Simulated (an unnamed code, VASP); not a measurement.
**AlCl in VASP and in the unnamed code**

INCAR

```
SYSTEM = AlCl
ALGO     = Normal         ! electronic algorithm
EDIFF    = 1E-7           ! SCF threshold, eV
ENCUT    = 520            ! plane-wave cutoff, eV
GGA      = PE             ! functional
ISIF     = 2              ! what is computed and relaxed
ISMEAR   = -1             ! smearing method
LASPH    = .TRUE.         ! aspherical terms in the spheres
LCHARG   = .FALSE.        ! write CHGCAR
LREAL    = .FALSE.        ! projectors in reciprocal space
LWAVE    = .FALSE.        ! write WAVECAR
NBANDS   = 12             ! bands
NELM     = 60             ! most SCF steps
PREC     = Accurate       ! precision mode
SIGMA    = 0.05           ! smearing width, eV
```

The input KPOINTS:

```
k-points
0
G
  8 8 8
  0 0 0
```

The input POSCAR:

```
AlCl
1.0
    0.0000000000      2.7904830397      2.7904830397
    2.7904830397      0.0000000000      2.7904830397
    2.7904830397      2.7904830397      0.0000000000
Al Cl
1 1
Direct
    0.5000000000      0.5000000000      0.5000000000
    0.0000000000      0.0000000000      0.0000000000
```

Contents of input.yaml:

```yaml
crystal:
  lattice:
    - [0.0, 2.7904830397, 2.7904830397]
    - [2.7904830397, 0.0, 2.7904830397]
    - [2.7904830397, 2.7904830397, 0.0]
  atoms:
    - { symbol: Al, position: [0.5, 0.5, 0.5] }
    - { symbol: Cl, position: [0.0, 0.0, 0.0] }
kpoints:
  mp_grid: { grid: [8, 8, 8] }
scf:
  occupations: { method: fermi_dirac, width: 0.05 }
hamiltonian:
  xc: pbe
  pseudopotentials: { kind: all_electron, lapw: { basis_error: 0.0005 } }
output:
  forces: true
  stress: true
  eigenvalues: true
```

Change from the starting cell: volume scaled by 0.94.

Alike in both runs: task single point; functional PBE; k mesh 8 × 8 × 8; occupations fermi-dirac, width 0.05 eV; no spin polarisation.

|  | VASP | unnamed code |
| --- | --- | --- |
| version | VASP 6.6.1 | unnamed code |
| potentials or method | VASP PAW PBE potentials, release 64 (Al, Cl) | all-electron LAPW, scalar-relativistic |
| plane-wave cutoff (eV) | 520 | see its input |

The unnamed code gave:

```
gap on the k mesh at the Fermi level (eV) : 0.74
least direct gap on the mesh (eV)         : 0.79
pressure (GPa)                            : 8.4
```

Question: What did VASP give for the same quantities?

Answer: gap on the k mesh at the Fermi level (eV): 0.74; least direct gap on the mesh (eV): 0.80; pressure (GPa): 8.4.

The unnamed code ran all-electron here, so the differences hold the error of VASP's frozen core and of both bases.

A k mesh can miss the band edges.

Run times:

|  | VASP | unnamed code |
| --- | --- | --- |
| wall time | not given | 2.6 s |
| run on | 1 core | 1 thread |
| processor | Intel Xeon Platinum 8488C (Sapphire Rapids) | Arm Neoverse V2 |
| launch command | `mpirun -np 1 vasp_std > vasp.out` | `dft run input.yaml --threads 1 --pin off --max-ram 3072MiB --backend cpu --events-out ev --progress --plain --runs-dir out` |

Each run was timed once on a shared host, so it is rough. A run may also have computed things that aren't shown. The unnamed code was a development build.
